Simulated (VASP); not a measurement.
# A VASP study of SiNi3 (LDA): structure first, properties next, part 4 of 7

What structure does SiNi3 take at this level, and what are its properties? The start is a computed cell from the Materials Project.

VASP 6.6.1, plane waves and PAW; the level of theory is named at each step.

Still holding for the runs below: This run allows spin, but its moments start at zero, where symmetry between the spins tends to hold them, although Ni can carry a moment.

So far. Step 7 (The orders side by side): All patterns lost their moments. Runs that ended non-magnetic differ by up to 1.0 meV an atom among themselves, which is the error from the unlike meshes of the cells. The session goes on with moments started at or near zero. Step 8 (Relaxing cell and atoms (LDA)): It ends with forces that vanish by symmetry and a pressure of 0.09 GPa.

## 9. Second relaxation

Level of this step: LDA, zero-moment start; plane waves and PAW (Si, Ni) (VASP).

The basis stayed that of the start cell while the cell moved. A rerun from the cell reached resets it; the error of the finite cutoff stays.

INCAR

```
SYSTEM = SiNi3
PREC = Accurate
ENCUT = 400
EDIFF = 1E-06
NELM = 100
ISMEAR = 1
SIGMA = 0.2
LREAL = .FALSE.
ALGO = Normal
GGA = CA
NBANDS = 25
ISPIN = 2
MAGMOM = -0 0 0 0
LASPH = .TRUE.
LMAXMIX = 4
LORBIT = 11
LWAVE = .FALSE.
LCHARG = .FALSE.
KPAR = 8
IBRION = 2
NSW = 60
ISIF = 3
EDIFFG = -0.01
```

POSCAR

```
SiNi3
1.0
    3.4268087615      0.0000000000      0.0000000000
    0.0000000000      3.4268087615      0.0000000000
    0.0000000000      0.0000000000      3.4268087615
Si Ni
1 3
Direct
    0.0000000000      0.0000000000      0.0000000000
    0.0000000000      0.5000000000      0.5000000000
    0.5000000000      0.5000000000      0.0000000000
    0.5000000000      0.0000000000      0.5000000000
```

KPOINTS

```
Automatic mesh
0
Gamma
8 8 8
0 0 0
```

Potentials, in the order of the species: Si and Ni (LDA family, release 64).

Command:

```bash
$ mpirun -np 8 vasp_std
```

Log:

```text
[... set-up lines as in an earlier step ...]
 entering main loop
       N       E                     dE             d eps       ncg     rms          rms(c)
DAV:   1     0.175238398937E+03    0.17524E+03   -0.12899E+04  3580   0.154E+03
DAV:   2    -0.224177733417E+02   -0.19766E+03   -0.18638E+03  3509   0.303E+02
DAV:   3    -0.316735713625E+02   -0.92558E+01   -0.89552E+01  4053   0.864E+01
DAV:   4    -0.318351804752E+02   -0.16161E+00   -0.16133E+00  4032   0.104E+01
DAV:   5    -0.318402763217E+02   -0.50958E-02   -0.50954E-02  4306   0.173E+00    0.213E+01
DAV:   6    -0.311253288851E+02    0.71495E+00   -0.31974E+01  4062   0.104E+02    0.159E+01
DAV:   7    -0.280490227688E+02    0.30763E+01   -0.10842E+01  4083   0.575E+01    0.462E+00
DAV:   8    -0.279403565259E+02    0.10867E+00   -0.34990E-01  4321   0.540E+00    0.128E+00
DAV:   9    -0.279276664451E+02    0.12690E-01   -0.15242E-02  5288   0.140E+00    0.476E-01
DAV:  10    -0.279255001835E+02    0.21663E-02   -0.17609E-03  4439   0.372E-01    0.119E-01
DAV:  11    -0.279254719278E+02    0.28256E-04   -0.21820E-04  4873   0.196E-01    0.448E-02
DAV:  12    -0.279254696108E+02    0.23170E-05   -0.25617E-05  3647   0.478E-02    0.224E-02
DAV:  13    -0.279254665283E+02    0.30825E-05   -0.48083E-06  4545   0.204E-02    0.994E-03
DAV:  14    -0.279254658435E+02    0.68476E-06   -0.11363E-06  1970   0.155E-02
   1 F= -.27925466E+02 E0= -.27925848E+02  d E =-.279255E+02  mag=    -0.0000
 curvature:   0.00 expect dE= 0.000E+00 dE for cont linesearch  0.000E+00
 trial: gam= 0.00000 g(F)=  0.000E+00 g(S)=  0.142E-04 ort = 0.000E+00 (trialstep = 0.100E+01)
 search vector abs. value=  0.142E-04
 reached required accuracy - stopping structural energy minimisation
```

Elapsed: 8.2 s, on 8 MPI ranks of AMD EPYC 7R43, shared host; peak memory 1.1 GiB; 60 s of CPU time.

From OUTCAR (step 9):

```text
   ENCUT  =  400.0 eV  29.40 Ry    5.42 a.u.   5.59  5.59  5.59*2*pi/ulx,y,z

   NELECT =      34.0000    total number of electrons

 E-fermi :  11.4807

 spin component 1
 k-point     1 :       0.0000    0.0000    0.0000
  band No.  band energies     occupation
    ...
     12      10.5799      1.00000
     13      10.5799      1.00000
     14      10.8348      1.00002
     15      10.8348      1.00002
     16      11.1857      1.02874
     17      11.5310      0.29448
     18      11.5310      0.29448
     19      11.5310      0.29448
     20      16.9681      0.00000
     21      18.2164      0.00000
    ...

 k-point     2 :       0.1250    0.0000    0.0000
  band No.  band energies     occupation
    ...
     12      10.6493      1.00000
     13      10.6493      1.00000
     14      10.8289      1.00002
     15      10.8379      1.00003
     16      11.1014      1.01101
     17      11.5312      0.29364
     18      11.9346     -0.00305
     19      11.9346     -0.00305
     20      17.2672      0.00000
     21      18.1606      0.00000
    ...

  Total       -0.0198246     -0.0198246     -0.0198246      0.0000000     -0.0000000     -0.0000000
  in kB       -0.7893045     -0.7893045     -0.7893045      0.0000000     -0.0000000     -0.0000000
  external PRESSURE =      -0.7893045 kB  Pullay stress =       0.0000000 kB

 POSITION                                       TOTAL-FORCE (eV/Angst)
 -----------------------------------------------------------------------------------
      0.00000      0.00000      0.00000         0.000000      0.000000      0.000000
      0.00000      1.71340      1.71340         0.000000      0.000000      0.000000
      1.71340      1.71340      0.00000         0.000000      0.000000      0.000000
      1.71340      0.00000      1.71340         0.000000      0.000000      0.000000
 -----------------------------------------------------------------------------------
    total drift:                                0.000000     -0.000000     -0.000000

  FREE ENERGIE OF THE ION-ELECTRON SYSTEM (eV)
  ---------------------------------------------------
  free  energy   TOTEN  =       -27.9254658435 eV

  energy  without entropy=      -27.9266128692  energy(sigma->0) =      -27.92584819

 magnetization (x)
# of ion       s       p       d       tot
------------------------------------------
    1        0.000  -0.000   0.000  -0.000
    2        0.000  -0.000  -0.000  -0.000
    3        0.000  -0.000  -0.000  -0.000
    4        0.000  -0.000  -0.000  -0.000
--------------------------------------------------
tot          0.000  -0.000  -0.000  -0.000

[... 5 parts as in an earlier step ...]

[... 17 further parts left out ...]
```

CONTCAR:

```
SiNi3
   1.00000000000000
     3.4268087614999998    0.0000000000000000    0.0000000000000000
     0.0000000000000000    3.4268087614999998    0.0000000000000000
     0.0000000000000000    0.0000000000000000    3.4268087614999998
  Si              Ni
     1     3
Direct
     0.0000000000000000    0.0000000000000000    0.0000000000000000
     0.0000000000000000    0.5000000000000000    0.5000000000000000
     0.5000000000000000    0.5000000000000000    0.0000000000000000
     0.5000000000000000    0.0000000000000000    0.5000000000000000
```

Little changed from the start: no atom moved by 0.005 Å and no cell edge by 0.1 %.

Numbers from this step:

```yaml
pressure: -0.07893 GPa
scf_cycles_over_all_ionic_steps: 14
```

It ends with forces that vanish by symmetry and a pressure of -0.08 GPa. The volume moved by under 0.01 %: the run met its threshold at the first step.

## 10. Single point with fields (LDA)

The relaxed cell gets a fresh self-consistent run, on a basis set for its own volume, to fix the density and to check the remaining stress.

Changes to INCAR since step 9:

```diff
@@ -17,7 +17,5 @@
 LWAVE = .FALSE.
-LCHARG = .FALSE.
-KPAR = 8
-IBRION = 2
-NSW = 60
-ISIF = 3
-EDIFFG = -0.01
+LCHARG = .TRUE.
+ISIF = 2
+LELF = .TRUE.
+LVHAR = .TRUE.
```

POSCAR is that of step 9.

KPOINTS is that of step 9.

Command:

```bash
$ mpirun -np 8 vasp_std
```

Log:

```text
[banner, memory and clock lines left out]
running    8 mpi-ranks, on    1 nodes
 distrk:  each k-point on    8 cores,    1 groups
 distr:  one band on    1 cores,    8 groups

 POSCAR found type information on POSCAR SiNi
 POSCAR found :  2 types and       4 ions
 [... a notice as in an earlier step ...]

 LDA part: xc-table for (Slater(with rela. corr.)+CA(PZ))
 , standard interpolation
|                                                                             |
|           W    W    AA    RRRRR   N    N  II  N    N   GGGG   !!!           |
|           W    W   A  A   R    R  NN   N  II  NN   N  G    G  !!!           |
|           W    W  A    A  R    R  N N  N  II  N N  N  G       !!!           |
|           W WW W  AAAAAA  RRRRR   N  N N  II  N  N N  G  GGG   !            |
|           WW  WW  A    A  R   R   N   NN  II  N   NN  G    G                |
|           W    W  A    A  R    R  N    N  II  N    N   GGGG   !!!           |
|                                                                             |
|     The number of bands has been changed from the values supplied in        |
|     The orbitals not found in the WAVECAR file will be initialized with     |
|     random numbers, which is usually adequate. For correlated               |
|     calculations, however, you should redo the groundstate calculation.     |
|     I found NBANDS = 25. Now, NBANDS = 32.                                  |
|                                                                             |

 POSCAR, INCAR and KPOINTS ok, starting setup
 FFT: planning ... GRIDC
 FFT: planning ... GRID_SOFT
 FFT: planning ... GRID
 WAVECAR not read
 entering main loop
       N       E                     dE             d eps       ncg     rms          rms(c)
DAV:   1     0.185098486517E+03    0.18510E+03   -0.11950E+04  4680   0.121E+03
DAV:   2    -0.174381481856E+02   -0.20254E+03   -0.18471E+03  4576   0.259E+02
DAV:   3    -0.315881648889E+02   -0.14150E+02   -0.13368E+02  5304   0.801E+01
DAV:   4    -0.318333282087E+02   -0.24516E+00   -0.24481E+00  5008   0.108E+01
DAV:   5    -0.318402041872E+02   -0.68760E-02   -0.68754E-02  5728   0.157E+00    0.213E+01
DAV:   6    -0.311884881781E+02    0.65172E+00   -0.18689E+01  5496   0.810E+01    0.159E+01
DAV:   7    -0.280615334372E+02    0.31270E+01   -0.74812E+00  5656   0.447E+01    0.460E+00
DAV:   8    -0.279381170261E+02    0.12342E+00   -0.18204E-01  6312   0.409E+00    0.119E+00
DAV:   9    -0.279274378783E+02    0.10679E-01   -0.92130E-03  6496   0.750E-01    0.424E-01
DAV:  10    -0.279254429873E+02    0.19949E-02   -0.72948E-04  5280   0.256E-01    0.118E-01
DAV:  11    -0.279254700492E+02   -0.27062E-04   -0.21261E-04  5344   0.914E-02    0.697E-02
DAV:  12    -0.279254713059E+02   -0.12567E-05   -0.17801E-05  5800   0.582E-02    0.234E-02
DAV:  13    -0.279254658841E+02    0.54219E-05   -0.39251E-06  5504   0.358E-02    0.318E-03
DAV:  14    -0.279254658804E+02    0.36307E-08   -0.27179E-07  2832   0.362E-03
   1 F= -.27925466E+02 E0= -.27925849E+02  d E =0.114850E-02  mag=     0.0000
```

The job ended after 14 s (8 MPI ranks; peak memory 0.68 GiB).

OUTCAR, selected parts (step 10):

```text
   k-points           NKPTS =     35   k-points in BZ     NKDIM =     35   number of bands    NBANDS=     32

   NELECT =      34.0000    total number of electrons

 E-fermi :  11.4805

 spin component 1
 k-point     1 :       0.0000    0.0000    0.0000
  band No.  band energies     occupation
    ...
     12      10.5799      1.00000
     13      10.5799      1.00000
     14      10.8346      1.00002
     15      10.8346      1.00002
     16      11.1855      1.02874
     17      11.5308      0.29452
     18      11.5308      0.29452
     19      11.5308      0.29452
     20      16.9680      0.00000
     21      18.2163      0.00000
    ...

 k-point     2 :       0.1250    0.0000    0.0000
  band No.  band energies     occupation
    ...
     12      10.6492      1.00000
     13      10.6492      1.00000
     14      10.8287      1.00002
     15      10.8377      1.00003
     16      11.1013      1.01102
     17      11.5310      0.29368
     18      11.9345     -0.00304
     19      11.9345     -0.00304
     20      17.2671      0.00000
     21      18.1606      0.00000
    ...

  Total       -0.0006042     -0.0006042     -0.0006042     -0.0000000     -0.0000000     -0.0000000
  in kB       -0.0240552     -0.0240552     -0.0240552     -0.0000000     -0.0000000     -0.0000000
  external PRESSURE =      -0.0240552 kB  Pullay stress =       0.0000000 kB

  FREE ENERGIE OF THE ION-ELECTRON SYSTEM (eV)
  ---------------------------------------------------
  free  energy   TOTEN  =       -27.9254658804 eV

  energy  without entropy=      -27.9266143843  energy(sigma->0) =      -27.92584872

 magnetization (x)
# of ion       s       p       d       tot
------------------------------------------
    1        0.000   0.000   0.000   0.000
    2       -0.000  -0.000  -0.000  -0.000
    3       -0.000  -0.000  -0.000  -0.000
    4       -0.000  -0.000  -0.000  -0.000
--------------------------------------------------
tot         -0.000   0.000  -0.000  -0.000

[... 9 parts as in an earlier step ...]

[... 13 further parts left out ...]
```

With spin, VASP writes an ELF for each channel.

This step gave:

* SCF cycles: 14
* bands: 32
* pressure: -0.002406 GPa

Valence electrons inside each PAW sphere by angular momentum. Sphere charges, by row:

```csv
atom,s (e),p (e),d (e),tot (e)
Si1,0.736,0.862,0,1.598
Ni2,0.521,0.644,8.465,9.63
Ni3,0.521,0.644,8.465,9.63
Ni4,0.521,0.644,8.465,9.63
```

ELF of up spins in the ac plane at fractional y = 0.000, with atoms of Si and Ni within 0.2 Å of it. It is the smooth field of the valence electrons, not physical close to the nuclei.

Ten even steps from '0' (0.00) to '9' (0.61), each cell a mean:
```
13698643468863
46898543468986
89996433357998
88865432345788
66643210124566
44432100013344
33332000002333
44332000013344
66543200124456
88864322235688
89986433346999
57998533468986
24798643468963
12588643468841
```
Columns run along a (3.4 Å), rows up along c (3.4 Å). Atoms in or near the plane, at fractional coordinates: Si at (0.00, 0.00), Ni at (0.50, 0.50).

Electrostatic potential energy in the ac plane at fractional y = 0.000, with atoms of Si and Ni within 0.2 Å of it. With pseudopotentials it is smooth inside the atoms' cores, unlike the true potential.

Values in eV, 14 rows by 14 columns, each cell a mean:
```
 -98  -88  -57  -21   -5   -1    1    1    1   -2   -7  -28  -64  -92
 -72  -60  -35  -12   -4   -1    0    0    0   -1   -5  -16  -40  -64
 -34  -26  -14   -6   -3   -3   -3   -4   -3   -3   -4   -8  -16  -28
  -8   -7   -5   -4   -5   -9  -14  -17  -13   -8   -4   -4   -5   -7
  -2   -2   -1   -3  -11  -25  -45  -53  -41  -22   -8   -3   -1   -2
   1    1    0   -5  -19  -48  -78  -89  -73  -41  -13   -3    0    1
   1    1    0   -6  -24  -60  -94 -101  -89  -53  -17   -4    0    1
   1    1    0   -5  -20  -52  -82  -94  -78  -45  -14   -3    0    1
  -1   -1   -1   -4  -12  -30  -52  -60  -48  -25   -9   -3   -1   -1
  -6   -5   -4   -3   -6  -12  -20  -24  -19  -11   -5   -3   -4   -5
 -25  -19  -11   -5   -3   -4   -5   -6   -5   -3   -4   -6  -12  -21
 -65  -53  -31  -11   -4   -1    0    0    0   -1   -5  -14  -35  -57
 -95  -83  -53  -19   -5   -1    1    1    1   -2   -7  -26  -60  -88
-101  -95  -65  -25   -6   -1    1    1    1   -2   -8  -34  -72  -98
```
Columns run along a (3.4 Å; values clipped at the 3rd and 97th percentile), rows up along c (3.4 Å). Atoms in or near the plane, at fractional coordinates: Si at (0.00, 0.00), Ni at (0.50, 0.50).

Valence density in the ac plane at fractional y = 0.000, with atoms of Si and Ni within 0.2 Å of it. It is the smooth field of the valence electrons, not physical close to the nuclei.

Values in e/Å³, 14 rows by 14 columns, each cell a mean:
```
 0  0  0  0  0  0  0  0  0  0  0  0  0  0
 0  0  0  0  0  0  0  0  0  0  0  0  0  0
 0  0  0  0  0  0  0  0  0  0  0  0  0  0
 0  0  0  0  0  1  1  1  1  1  0  0  0  0
 0  0  0  0  1  2  4  4  3  2  1  0  0  0
 0  0  0  0  1  4  8 10  7  3  1  0  0  0
 0  0  0  0  2  5 11 13 10  4  1  0  0  0
 0  0  0  0  1  4  8 11  8  4  1  0  0  0
 0  0  0  0  1  2  4  5  4  2  1  0  0  0
 0  0  0  0  0  1  1  2  1  1  0  0  0  0
 0  0  0  0  0  0  0  0  0  0  0  0  0  0
 0  0  0  0  0  0  0  0  0  0  0  0  0  0
 0  0  0  0  0  0  0  0  0  0  0  0  0  0
 0  0  0  0  0  0  0  0  0  0  0  0  0  0
```
Columns run along a (3.4 Å), rows up along c (3.4 Å). Atoms in or near the plane, at fractional coordinates: Si at (0.00, 0.00), Ni at (0.50, 0.50).

In this run the pressure is 0.00 GPa, small enough to go on.

(Continued in part 5 of 7.)

[Lines on the potential files, build, host, timing and source positions are cut from VASP's logs without a mark.]

[Logs are printed without paths, hosts, clocks, repeated set-up lines and the standing remarks that a program may print on its own settings, such as how far it seeks lower states.]

[Hosts, paths, dates, database ids (printed as entryN), source tags and the programs' standing remarks are cut or masked in the printed files.]

[A measured line is paired with the nearest computed mode of its activity, which favours agreement.]

[In band tables of VASP the shares of atoms and orbitals are scaled to a sum of 1 inside the atoms' spheres.]
